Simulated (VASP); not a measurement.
Enthalpies of CdSe started in several structure types, each of which keeps its space group, in meV/atom over the zinc blende form. Level of theory: LDA (Ceperley-Alder, Perdew-Zunger), VASP's LDA PAW potentials (set 64) (plane waves; VASP).

Energy and stress use the plane-wave basis of the starting cell.

```tsv
P (GPa)	zinc blende	wurtzite
0	0	3
5	0	3
10	0	3
20	0	0
30	0	-15
```

Which of these forms is stable at each pressure?

The zinc blende form is lowest at zero pressure; wurtzite takes over from zinc blende near 20 GPa (by linear interpolation, static lattice, among these forms alone). By then the wurtzite cell is stretching along c. Rock salt, which real CdSe takes at much lower pressure, is not among the forms compared, so this crossing is not the transition seen in experiment.

Structures that changed their space group on the way, and pressures that one of them lacks, are left out.
